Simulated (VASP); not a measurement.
Computed with PBEsol GGA, VASP's PBE PAW potentials (set 64) (plane waves; VASP).

The input files of a VASP run:

POSCAR:
```
BaGaSnH
1.0
  4.5462220847   0.0000000000   0.0000000000
 -2.2731110423   3.9371442624   0.0000000000
  0.0000000000   0.0000000000   5.1693347851
Ba Ga Sn H
1 1 1 1
Cart
 -0.0000022731   2.6247641540   5.1649212758
  0.0000000000   0.0000000000   2.1608212214
  2.2731133155   1.3123801084   2.8007422244
  0.0000000000   0.0000000000   0.4380847792
```

**KPOINTS**
```
K-points
0
G
  13 13 10
0 0 0
```

### INCAR
```
# general
SYSTEM  = BaGaSnH
PREC    = Accurate
ENCUT   = 400
LREAL   = .FALSE.
LASPH   = .TRUE.
NBANDS  = 69

# electronic loop
EDIFF   = 1E-7
NELM    = 100
ALGO    = Normal
LMAXMIX = 4

# smearing
ISMEAR  = 0
SIGMA   = 0.01

# functional
GGA     = PS

# output
LWAVE   = .FALSE.
LCHARG  = .FALSE.
NEDOS   = 1001

# other
LOPTICS = .TRUE.
CSHIFT  = 0.1
```

POTCAR, in this order: Ba_sv Ga_d Sn_d H (PBE.64 set). Program: vasp_std.

The dielectric response may not be converged in the k-mesh; for small gaps it tends to come out too large.

Estimate the energy per atom (σ→0).

```json
{
 "energy per atom (σ→0)": "-3.798 eV/atom"
}
```

**OSZICAR**
```
...
DAV:   8    -0.151932554730E+02   -0.11912E-02   -0.42586E-02 30570   0.603E-01    0.208E-01
DAV:   9    -0.151932946749E+02   -0.39202E-04   -0.10618E-03 32296   0.114E-01    0.646E-02
DAV:  10    -0.151933561148E+02   -0.61440E-04   -0.15788E-04 30654   0.367E-02    0.201E-02
DAV:  11    -0.151933669231E+02   -0.10808E-04   -0.10955E-05 30736   0.893E-03    0.643E-03
DAV:  12    -0.151933678044E+02   -0.88125E-06   -0.67114E-07 31872   0.341E-03    0.132E-03
DAV:  13    -0.151933677626E+02    0.41748E-07   -0.80981E-08 28488   0.108E-03
   1 F= -.15193368E+02 E0= -.15193368E+02  d E =-.802977E-30
 imaginary and real dielectric function
```

The structure comes from a computed database's BaGaSnH entry (P3m1); how it stands against other phases isn't given here. It was relaxed first, which changed the volume by -7 %.
